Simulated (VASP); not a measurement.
All values below come from PBE GGA, VASP's PBE PAW potentials (set 64) (plane waves; VASP 6.6.1).

The input files of a VASP run:

KPOINTS:
```
Automatic mesh
0
Gamma
1 3 3
0 0 0
```

### INCAR
```
! general
SYSTEM  = GeSe
PREC    = Accurate
ENCUT   = 300
LREAL   = .False.
LASPH   = .True.

! electronic loop
EDIFF   = 1E-6
NELM    = 100
ALGO    = Normal
LMAXMIX = 4

! smearing
ISMEAR  = 0
SIGMA   = 0.01

! functional
GGA     = PE

! ions
ISIF    = 2

! output
LWAVE   = .False.
LCHARG  = .False.
```

File POSCAR:
```
GeSe
1
   11.0309090000     0.0000000000     0.0000000000
    0.0000000000     3.7114460000     0.0000000000
    0.0000000000     0.0000000000     4.5710730000
Ge Se
4 4
Direct
  0.1291000000   0.2500000000   0.1190000000
  0.8709000000   0.7500000000   0.8810000000
  0.3709000000   0.7500000000   0.6190000000
  0.6291000000   0.2500000000   0.3810000000
  0.8492800000   0.2500000000   0.5154700000
  0.1507200000   0.7500000000   0.4845300000
  0.6507200000   0.7500000000   0.0154700000
  0.3492800000   0.2500000000   0.9845300000
```

POTCAR, in this order: Ge_d Se (PBE.64 set). Program: vasp_std.

Output

**OSZICAR**
```
       N       E                     dE             d eps       ncg     rms          rms(c)
DAV:   1     0.736191241798E+03    0.73619E+03   -0.27787E+04   472   0.259E+03
DAV:   2     0.984913947458E+02   -0.63770E+03   -0.61263E+03   392   0.735E+02
DAV:   3    -0.254115004210E+02   -0.12390E+03   -0.12060E+03   448   0.186E+02
DAV:   4    -0.331598797420E+02   -0.77484E+01   -0.76653E+01   456   0.539E+01
DAV:   5    -0.333692890252E+02   -0.20941E+00   -0.20913E+00   432   0.880E+00    0.757E+00
DAV:   6    -0.330205575320E+02    0.34873E+00   -0.64592E-01   536   0.399E+00    0.478E+00
DAV:   7    -0.329960529608E+02    0.24505E-01   -0.36281E-01   456   0.218E+00    0.976E-01
DAV:   8    -0.329912873458E+02    0.47656E-02   -0.41360E-02   496   0.135E+00    0.250E-01
DAV:   9    -0.329919595035E+02   -0.67216E-03   -0.55319E-03   424   0.440E-01    0.891E-02
DAV:  10    -0.329920196388E+02   -0.60135E-04   -0.40878E-04   528   0.103E-01    0.390E-02
DAV:  11    -0.329920666438E+02   -0.47005E-04   -0.76349E-05   488   0.628E-02    0.991E-03
DAV:  12    -0.329920677211E+02   -0.10774E-05   -0.81988E-06   408   0.170E-02    0.603E-03
DAV:  13    -0.329920677898E+02   -0.68703E-07   -0.18704E-06   320   0.617E-03
   1 F= -.32992068E+02 E0= -.32992068E+02  d E =-.319981E-13
```

### OUTCAR
```
------------------------ aborting loop because EDIFF is reached ----------------------------------------
  FORCE on cell =-STRESS in cart. coord.  units (eV):
  Direction    XX          YY          ZZ          XY          YZ          ZX
  --------------------------------------------------------------------------------------
  Total        6.0092050      9.7739480      4.1421667      0.0000000     -0.0000000      0.0000000
  in kB       51.4464007     83.6773661     35.4621896      0.0000000     -0.0000000      0.0000000
  external PRESSURE =      56.8619855 kB  Pullay stress =       0.0000000 kB
  volume of cell :      187.14
      direct lattice vectors                 reciprocal lattice vectors
    11.030909000  0.000000000  0.000000000     0.090654360  0.000000000  0.000000000
     0.000000000  3.711446000  0.000000000     0.000000000  0.269436764  0.000000000
     0.000000000  0.000000000  4.571073000     0.000000000  0.000000000  0.218767016
  FREE ENERGIE OF THE ION-ELECTRON SYSTEM (eV)
  ---------------------------------------------------
  free  energy   TOTEN  =       -32.9920677898 eV

  energy  without entropy=      -32.9920677898  energy(sigma->0) =      -32.99206779
```
(Selected blocks of OUTCAR.)

At this cut-off the stress carries a Pulay error, which pulls relaxed volumes low.

The structure comes from a computed database's GeSe entry; how it stands against other phases isn't given here. The cell was not relaxed at this level, and its volume differs by -5.9 % from the start's. The k-mesh is coarse (spacing up to 0.57 per Å, 2π included), so the numbers may not be converged in it.
